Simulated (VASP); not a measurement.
VASP ran on this input.

INCAR:
```
! general
SYSTEM       =CaIn
PREC         =Accurate
ENCUT        =300   ! plane-wave cut-off (eV)
LREAL        =.FALSE.
LASPH        =.TRUE.

! electronic loop
EDIFF        =1E-6   ! SCF stop (eV)
NELM         =100   ! most electronic steps
ALGO         =Normal   ! blocked Davidson
LMAXMIX      =4   ! l cut-off of mixed one-centre charges

! smearing
ISMEAR       =0   ! Gaussian
SIGMA        =0.1

! functional
GGA          =PS
GGA_COMPAT   =.FALSE.

! spin
MAGMOM       =0.0 0.0 0.0 0.0 0.0 0.0 0.0 0.0 0.0 0.0 0.0 0.0 0.0 0.0 0.0 0.0 0.0 0.0 0.0 0.0 0.0 0.0 0.0 0.0
LSORBIT      =.TRUE.
LNONCOLLINEAR=.TRUE.

! ions
ISIF         =2

! output
LWAVE        =.FALSE.
LCHARG       =.FALSE.
LORBIT       =11   ! lm-projected
```

KPOINTS:
```
Regular mesh
0
gamma
3 3 3
0 0 0
```

File POSCAR:
```
CaIn
1
   -3.6741700000     3.6741700000     4.2131350000
    3.6741700000    -3.6741700000     4.2131350000
    3.6741700000     3.6741700000    -4.2131350000
Ca In
4 4
Direct
  0.7500000000   0.2500000000   0.5000000000
  0.2500000000   0.7500000000   0.5000000000
  0.7068000000   0.7068000000   0.0000000000
  0.2932000000   0.2932000000   0.0000000000
  0.7832300000   0.7832300000   0.5664600000
  0.2167700000   0.2167700000   0.4335400000
  0.7832300000   0.2167700000   0.0000000000
  0.2167700000   0.7832300000   0.0000000000
```

POTCAR, in this order: Ca_sv In_d (PBE.64 set). Program: vasp_ncl.

### Question
Write an equivalent input for the unnamed code.

### Answer
One equivalent input (not run):
Unnamed-code input:
```yaml
crystal:
  lattice:
    - [-3.6741700, 3.6741700, 4.2131350]
    - [3.6741700, -3.6741700, 4.2131350]
    - [3.6741700, 3.6741700, -4.2131350]
  atoms:
    - { symbol: Ca, position: [0.7500000, 0.2500000, 0.5000000] }
    - { symbol: Ca, position: [0.2500000, 0.7500000, 0.5000000] }
    - { symbol: Ca, position: [0.7068000, 0.7068000, 0.0000000] }
    - { symbol: Ca, position: [0.2932000, 0.2932000, 0.0000000] }
    - { symbol: In, position: [0.7832300, 0.7832300, 0.5664600] }
    - { symbol: In, position: [0.2167700, 0.2167700, 0.4335400] }
    - { symbol: In, position: [0.7832300, 0.2167700, 0.0000000] }
    - { symbol: In, position: [0.2167700, 0.7832300, 0.0000000] }
kpoints:
  mp_grid: { grid: [3, 3, 3] }
hamiltonian:
  xc: pbesol
  pseudopotentials: { kind: paw }
magnetization: { noncollinear: true, spin_orbit: true }
scf:
  occupations: { method: gaussian, width: 0.1 }
  max_iter: 100
output: { forces: true, stress: true, eigenvalues: true }
```
The two are equivalent in intent, not identical: each code has its own PAW files, so the cut-off isn't converted (ENCUT is set for VASP's; basis.ecutwfc is left out, and the unnamed code then takes the one that its files recommend); the unnamed code stops its SCF on the density residual and VASP on the energy change (EDIFF).

The structure comes from a computed database's CaIn entry (I4/mmm); how it stands against other phases isn't given here. The cell was not relaxed at this level. The k-mesh is coarse (spacing up to 0.40 per Å, 2π included), so the numbers may not be converged in it. The run is one of a series of settings (GGA_COMPAT = .FALSE., LNONCOLLINEAR = .TRUE., LSORBIT = .TRUE., MAGMOM = 0.0 0.0 0.0 0.0 0.0 0.0 0.0 0.0 0.0 0.0 0.0 0.0 0.0 0.0 0.0 0.0 0.0 0.0 0.0 0.0 0.0 0.0 0.0 0.0, program vasp_ncl against the base run), some of them coarse on purpose.
